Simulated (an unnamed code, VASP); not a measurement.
Two plane-wave programs on TePtCSeO

INCAR

```
SYSTEM = TePtCSeO
ALGO = Fast
DIPOL = 0.5 0.5 0.344
EDIFF = 1E-6
ENCUT = 520
GGA = PE
IDIPOL = 3
ISIF = 2
ISMEAR = 0
IVDW = 12
LASPH = .True.
LCHARG = .False.
LDIPOL = .True.
LREAL = .False.
LWAVE = .False.
NBANDS = 24
NELM = 100
PREC = Accurate
SIGMA = 0.05
```

The input KPOINTS:

```
k-points
0
Gamma
  9 9 1
  0 0 0
```

The input POSCAR:

```
TePtCSeO
1.0
    3.8468048612      0.0000000000      0.0000000000
   -1.9234024306      3.3314307332      0.0000000000
    0.0000000000      0.0000000000     21.2824599804
Pt Se Te O C
1 1 1 1 1
Direct
    0.0000000000      0.0000000000      0.2550918819
    0.3333333333      0.6666666667      0.3163384302
    0.6666666667      0.3333333333      0.1879481979
    0.8333333333      1.0000000000      0.4526008736
    0.8333333333      1.0000000000      0.5066359805
```

Input for the unnamed code:

```yaml
crystal:
  lattice:
    - [3.8468048612, 0.0, 0.0]
    - [-1.9234024306, 3.3314307332, 0.0]
    - [0.0, 0.0, 21.2824599804]
  atoms:
    - { symbol: Pt, position: [0.0, 0.0, 0.2550918819] }
    - { symbol: Se, position: [0.3333333333, 0.6666666667, 0.3163384302] }
    - { symbol: Te, position: [0.6666666667, 0.3333333333, 0.1879481979] }
    - { symbol: O, position: [0.8333333333, 1.0, 0.4526008736] }
    - { symbol: C, position: [0.8333333333, 1.0, 0.5066359805] }
basis:
  ecutwfc: 420
kpoints:
  mp_grid: { grid: [9, 9, 1] }
hamiltonian:
  xc: pbe
  dispersion: d3bj
scf:
  occupations: { method: gaussian, width: 0.05 }
output:
  forces: true
  eigenvalues: true
efield:
  axis: 3
  dipole_correction: true
  ramp_width: 0.04
```

Alike in both runs: task single point; functional PBE; dispersion D3(BJ); k mesh 9 × 9 × 1; occupations gaussian, width 0.05 eV; no spin polarisation.

|  | VASP | unnamed code |
| --- | --- | --- |
| version | VASP 6.6.1 | unnamed code |
| potentials or method | VASP PAW PBE potentials, release 64 (Pt, Se, Te, O, C) | scalar-relativistic, plane waves, PAW |
| plane-wave cutoff (eV) | 520 | 420 |
| valence electrons in the cell | 32 | 60 |

```csv
,VASP,unnamed code,unnamed code less VASP
gap on the k mesh at the Fermi level (eV),0.96,0.96,+0.006
least direct gap on the mesh (eV),1.28,1.30,+0.012
rms of the force components (eV/Å),0.264,0.571,+0.3073
```

Atom by atom the forces differ by 0.308 eV/Å (rms over components). One of these differences is far larger than is usual between the two programs; its cause wasn't traced. The two sets of potentials don't hold the same shells in valence.

Caveats: the standard files for N, O and F lose accuracy on very short bonds; spin-orbit coupling is left out, which moves the levels of the heavy elements.

Time and hardware:

- unnamed code: 32 s of wall time on 1 thread of an Intel Xeon Platinum 8488C (Sapphire Rapids), started by `dft run input.yaml --threads 1 --pin off --max-ram 3072MiB --backend cpu --events-out ev --progress --plain --runs-dir out`.

Each time is that of a single run on a host shared with other jobs, which can slow it. A run may also have computed things that aren't shown. The unnamed code was a development build.
